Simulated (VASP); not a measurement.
Level of theory: PBEsol GGA, VASP's PBE PAW potentials (set 64) (plane waves; VASP).

VASP ran on this input.

**INCAR**
```
ALGO=Normal
EDIFF=1E-6
EDIFFG=-0.02
ENCUT=400
GGA=PS
IBRION=2
ISIF=3
ISMEAR=0
LASPH=.TRUE.
LCHARG=.FALSE.
LMAXMIX=4
LREAL=Auto
LWAVE=.FALSE.
NELM=100
NSW=60
PREC=Accurate
SIGMA=0.05
SYSTEM=PdS
```

File POSCAR:
```
PdS
1.0
  6.4030756083   0.0000000161   0.0000000000
 -0.0000000161   6.4030756083   0.0000000000
  0.0000000000   0.0000000000   6.5708057665
Pd S
8 8
Cartesian
 -0.0000000080   3.2015378041   6.5708057665
  3.2015378041   0.0000000080   3.2854028833
  0.0000000000   0.0000000000   1.6427014416
  0.0000000000   0.0000000000   4.9281043249
  3.0097842045   1.6505340301   6.5708057665
  3.3932913877   4.7525415943   6.5708057665
  4.7525415782   3.0097842206   3.2854028833
  1.6505340140   3.3932914038   3.2854028833
  1.2398309744   1.9672624680   1.5008308832
  5.1632446178   4.4358131564   1.5008308832
  4.4358131403   1.2398309905   4.7862337665
  1.9672624519   5.1632446339   4.7862337665
  5.1632446178   4.4358131564   5.0699748833
  1.2398309744   1.9672624680   5.0699748833
  1.9672624519   5.1632446339   1.7845720000
  4.4358131403   1.2398309905   1.7845720000
```

File KPOINTS:
```
Automatic mesh
0
Gamma
3 3 3
0 0 0
```

POTCAR, in this order: Pd S (PBE.64 set). Program: vasp_std.

Output

OSZICAR:
```
       N       E                     dE             d eps       ncg     rms          rms(c)
DAV:   1     0.739856862094E+03    0.73986E+03   -0.53240E+04   912   0.128E+03
DAV:   2    -0.380781258266E+02   -0.77793E+03   -0.73649E+03  1000   0.301E+02
DAV:   3    -0.926742450089E+02   -0.54596E+02   -0.52959E+02  1080   0.760E+01
DAV:   4    -0.939402508223E+02   -0.12660E+01   -0.12605E+01  1012   0.128E+01
DAV:   5    -0.939735261865E+02   -0.33275E-01   -0.33265E-01  1036   0.198E+00    0.357E+01
DAV:   6    -0.903482533652E+02    0.36253E+01   -0.23536E+01   944   0.257E+01    0.192E+01
DAV:   7    -0.897932971641E+02    0.55496E+00   -0.44324E+00   932   0.132E+01    0.108E+01
DAV:   8    -0.896636550392E+02    0.12964E+00   -0.57051E-01  1000   0.463E+00    0.196E+00
DAV:   9    -0.896249034570E+02    0.38752E-01   -0.16618E-01   960   0.327E+00    0.872E-01
DAV:  10    -0.896218028447E+02    0.31006E-02   -0.33303E-02   936   0.117E+00    0.530E-01
DAV:  11    -0.896217817888E+02    0.21056E-04   -0.42306E-03  1020   0.399E-01    0.223E-01
DAV:  12    -0.896216730875E+02    0.10870E-03   -0.13644E-03  1000   0.333E-01    0.102E-01
DAV:  13    -0.896215961341E+02    0.76953E-04   -0.19733E-04   992   0.124E-01    0.662E-02
DAV:  14    -0.896215927920E+02    0.33421E-05   -0.42669E-05  1008   0.281E-02    0.337E-02
DAV:  15    -0.896215932860E+02   -0.49400E-06   -0.50944E-06   932   0.140E-02
   1 F= -.89621593E+02 E0= -.89620419E+02  d E =-.896216E+02
       N       E                     dE             d eps       ncg     rms          rms(c)
DAV:   1    -0.896222776147E+02   -0.68482E-03   -0.38910E-02   920   0.684E-01    0.182E-01
DAV:   2    -0.896221057554E+02    0.17186E-03   -0.35317E-03  1004   0.272E-01    0.876E-02
DAV:   3    -0.896220744958E+02    0.31260E-04   -0.15530E-04   996   0.789E-02    0.503E-02
DAV:   4    -0.896220639366E+02    0.10559E-04   -0.49249E-05   952   0.364E-02    0.283E-02
DAV:   5    -0.896220640681E+02   -0.13144E-06   -0.19385E-05  1012   0.332E-02    0.136E-02
DAV:   6    -0.896220646720E+02   -0.60386E-06   -0.33778E-06   792   0.170E-02
   2 F= -.89622065E+02 E0= -.89620887E+02  d E =-.471386E-03
       N       E                     dE             d eps       ncg     rms          rms(c)
DAV:   1    -0.896223292198E+02   -0.26515E-03   -0.23317E-02   916   0.531E-01    0.141E-01
DAV:   2    -0.896222235861E+02    0.10563E-03   -0.21349E-03  1004   0.212E-01    0.690E-02
DAV:   3    -0.896222056092E+02    0.17977E-04   -0.95500E-05   992   0.618E-02    0.393E-02
DAV:   4    -0.896221997132E+02    0.58960E-05   -0.29618E-05   952   0.287E-02    0.222E-02
DAV:   5    -0.896222001360E+02   -0.42279E-06   -0.11872E-05  1008   0.260E-02    0.106E-02
DAV:   6    -0.896222007103E+02   -0.57425E-06   -0.18765E-06   536   0.131E-02
   3 F= -.89622201E+02 E0= -.89621019E+02  d E =-.607424E-03
       N       E                     dE             d eps       ncg     rms          rms(c)
DAV:   1    -0.896228822595E+02   -0.68212E-03   -0.63024E-02   912   0.864E-01    0.187E-01
DAV:   2    -0.896225529257E+02    0.32933E-03   -0.36777E-03   960   0.309E-01    0.824E-02
DAV:   3    -0.896225022945E+02    0.50631E-04   -0.19063E-04   972   0.883E-02    0.451E-02
DAV:   4    -0.896224856451E+02    0.16649E-04   -0.67538E-05   952   0.387E-02    0.260E-02
DAV:   5    -0.896224819104E+02    0.37347E-05   -0.19491E-05  1032   0.352E-02    0.150E-02
DAV:   6    -0.896224799928E+02    0.19176E-05   -0.31642E-06   724   0.166E-02    0.731E-03
DAV:   7    -0.896224786607E+02    0.13321E-05   -0.89771E-07   468   0.580E-03    0.177E-03
DAV:   8    -0.896224784122E+02    0.24849E-06   -0.21044E-07   468   0.289E-03
   4 F= -.89622478E+02 E0= -.89621277E+02  d E =-.277702E-03
       N       E                     dE             d eps       ncg     rms          rms(c)
DAV:   1    -0.896227768019E+02   -0.29814E-03   -0.36411E-02   912   0.657E-01    0.142E-01
DAV:   2    -0.896225868988E+02    0.18990E-03   -0.21351E-03   960   0.236E-01    0.626E-02
DAV:   3    -0.896225570934E+02    0.29805E-04   -0.11157E-04   972   0.678E-02    0.342E-02
DAV:   4    -0.896225471669E+02    0.99265E-05   -0.38293E-05   952   0.296E-02    0.200E-02
DAV:   5    -0.896225446036E+02    0.25633E-05   -0.11402E-05  1036   0.268E-02    0.115E-02
DAV:   6    -0.896225432071E+02    0.13965E-05   -0.17095E-06   524   0.127E-02    0.563E-03
DAV:   7    -0.896225422076E+02    0.99953E-06   -0.59905E-07   468   0.432E-03
   5 F= -.89622542E+02 E0= -.89621328E+02  d E =-.341497E-03
       N       E                     dE             d eps       ncg     rms          rms(c)
DAV:   1    -0.896228801617E+02   -0.33695E-03   -0.92703E-02   912   0.971E-01    0.135E-01
DAV:   2    -0.896227476295E+02    0.13253E-03   -0.27049E-03   968   0.250E-01    0.618E-02
DAV:   3    -0.896227240796E+02    0.23550E-04   -0.13971E-04   988   0.668E-02    0.336E-02
DAV:   4    -0.896227148488E+02    0.92308E-05   -0.50615E-05   948   0.323E-02    0.188E-02
DAV:   5    -0.896227152089E+02   -0.36005E-06   -0.10959E-05   992   0.270E-02    0.110E-02
DAV:   6    -0.896227159199E+02   -0.71106E-06   -0.17736E-06   540   0.128E-02
   6 F= -.89622716E+02 E0= -.89621539E+02  d E =-.173712E-03
```

**OUTCAR**
```
------------------------ aborting loop because EDIFF is reached ----------------------------------------
  FORCE on cell =-STRESS in cart. coord.  units (eV):
  Direction    XX          YY          ZZ          XY          YZ          ZX
  --------------------------------------------------------------------------------------
  Total       -0.0446805     -0.0446805     -0.0457745     -0.0000002      0.0000000      0.0000000
  in kB       -0.2658141     -0.2658141     -0.2723224     -0.0000011      0.0000000      0.0000000
  external PRESSURE =      -0.2679835 kB  Pullay stress =       0.0000000 kB
  volume of cell :      269.31
      direct lattice vectors                 reciprocal lattice vectors
     6.400668043  0.000000039  0.000000000     0.156233692  0.000000001  0.000000000
    -0.000000039  6.400668043  0.000000000    -0.000000001  0.156233692  0.000000000
     0.000000000  0.000000000  6.573555843     0.000000000  0.000000000  0.152124668
  FREE ENERGIE OF THE ION-ELECTRON SYSTEM (eV)
  ---------------------------------------------------
  free  energy   TOTEN  =       -89.6227159199 eV

  energy  without entropy=      -89.6203618181  energy(sigma->0) =      -89.62153887

 reached required accuracy - stopping structural energy minimisation
```
(Selected blocks of OUTCAR.)

### CONTCAR
```
PdS
   1.00000000000000
     6.4006680428961440    0.0000000388679687    0.0000000000000000
    -0.0000000388679688    6.4006680428961440    0.0000000000000000
     0.0000000000000000    0.0000000000000000    6.5735558426977745
  Pd              S
     8     8
Direct
     0.0000000000000000    0.5000000000000000    0.0000000000000000
     0.5000000000000000    0.0000000000000000    0.5000000000000000
     0.0000000000000000    0.0000000000000000    0.2500000000000000
     0.0000000000000000    0.0000000000000000    0.7500000000000000
     0.4708177210223814    0.2578696017954922    0.0000000000000000
     0.5291822789776186    0.7421303982045079    0.0000000000000000
     0.7421303982045079    0.4708177210223814    0.5000000000000000
     0.2578696017954922    0.5291822789776186    0.5000000000000000
     0.1944176617879752    0.3068193933248866    0.2280197004105992
     0.8055823382120249    0.6931806066751135    0.2280197004105992
     0.6931806066751135    0.1944176617879752    0.7280197004105993
     0.3068193933248866    0.8055823382120249    0.7280197004105993
     0.8055823382120249    0.6931806066751135    0.7719802995894007
     0.1944176617879752    0.3068193933248866    0.7719802995894007
     0.3068193933248866    0.8055823382120249    0.2719802995894007
     0.6931806066751135    0.1944176617879752    0.2719802995894007
```

### OUTCAR
```
 val. band max:        6.9574236335   @ k =   0.0000   0.0000   0.3333

 cond. band min:       7.0415786949   @ k =   0.0000   0.0000   0.0000


 Fermi energy:         7.0186788832

 k-point     1 :       0.0000    0.0000    0.0000
  band No.  band energies     occupation
      1      -7.5120      2.00000
      2      -6.1967      2.00000
      3      -6.1813      2.00000
      4      -6.1813      2.00000
      5      -6.0423      2.00000
      6      -5.6575      2.00000
      7      -5.6575      2.00000
      8      -5.4474      2.00000
      9       0.1212      2.00000
     10       0.4132      2.00000
     11       0.4366      2.00000
     12       1.3456      2.00000
     13       1.3456      2.00000
     14       1.3987      2.00000
     15       1.4954      2.00000
     16       1.5844      2.00000
     17       1.5844      2.00000
     18       1.6304      2.00000
     19       1.7232      2.00000
     20       1.7232      2.00000
     21       1.7474      2.00000
     22       1.7629      2.00000
     23       2.2088      2.00000
     24       2.6105      2.00000
     25       2.6105      2.00000
     26       2.7601      2.00000
     27       3.8527      2.00000
     28       3.8527      2.00000
     29       3.8814      2.00000
     30       4.1138      2.00000
     31       4.1345      2.00000
     32       4.1933      2.00000
     33       4.2276      2.00000
     34       4.2276      2.00000
     35       4.2511      2.00000
     36       4.4479      2.00000
     37       4.5104      2.00000
     38       4.5983      2.00000
     39       4.5983      2.00000
     40       4.6809      2.00000
     41       4.9238      2.00000
     42       4.9389      2.00000
     43       4.9389      2.00000
     44       4.9974      2.00000
     45       5.0090      2.00000
     46       5.0843      2.00000
     47       5.1472      2.00000
     48       5.1472      2.00000
     49       5.3354      2.00000
     50       5.7380      2.00000
     51       5.7567      2.00000
...
```

The compound is PdS in the sg84 structure. This run relaxes it. Symmetry was kept, so distortions that lower it aren't found. The start is the result of an earlier pass.
